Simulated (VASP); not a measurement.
The cell holds one Sr (fcc) (211) slab, with vacuum along c, ions free to move until forces fall under 0.03 eV/Å, no reconstruction beyond this cell, dipole correction on.

Here is the system:

```yaml
crystal:
  lattice:
    - [10.42587, 0.00000, 0.00000]
    - [0.00000, 4.25634, 0.00000]
    - [0.00000, 0.00000, 29.59486]
  atoms:
    - { symbol: Sr, position: [0.66225, 0.25000, 0.27395] }
    - { symbol: Sr, position: [0.99782, 0.75000, 0.31299] }
    - { symbol: Sr, position: [0.33546, 0.25000, 0.35496] }
    - { symbol: Sr, position: [0.66805, 0.75000, 0.39473] }
    - { symbol: Sr, position: [0.00161, 0.25000, 0.43666] }
    - { symbol: Sr, position: [0.33375, 0.75000, 0.47995] }
    - { symbol: Sr, position: [0.66625, 0.25000, 0.52005] }
    - { symbol: Sr, position: [0.99839, 0.75000, 0.56334] }
    - { symbol: Sr, position: [0.33195, 0.25000, 0.60527] }
    - { symbol: Sr, position: [0.66454, 0.75000, 0.64504] }
    - { symbol: Sr, position: [0.00218, 0.25000, 0.68701] }
    - { symbol: Sr, position: [0.33775, 0.75000, 0.72605] }
```

All values below come from PBE GGA, VASP's PBE PAW potentials (set 64) (plane waves; VASP 6.6.1). Numerical set-up: 400 eV cut-off, 3×7×1 Γ-centred mesh, first-order Methfessel-Paxton smearing of 0.10 eV, potentials Sr_sv.

Slab and bulk use different k-meshes, so the surface energy is good to a few per cent at best.

### Question
Predict its surface energy, work function, band gap (on the k-mesh).

### Answer

```json
{
 "surface_energy": "0.39 J/m²",
 "work_function": "2.46 eV",
 "band gap (on the k-mesh)": "none (metal, semimetal or under 0.01 eV)"
}
```

The cell is a thin slab with vacuum, built from Sr (fcc): (211) face.
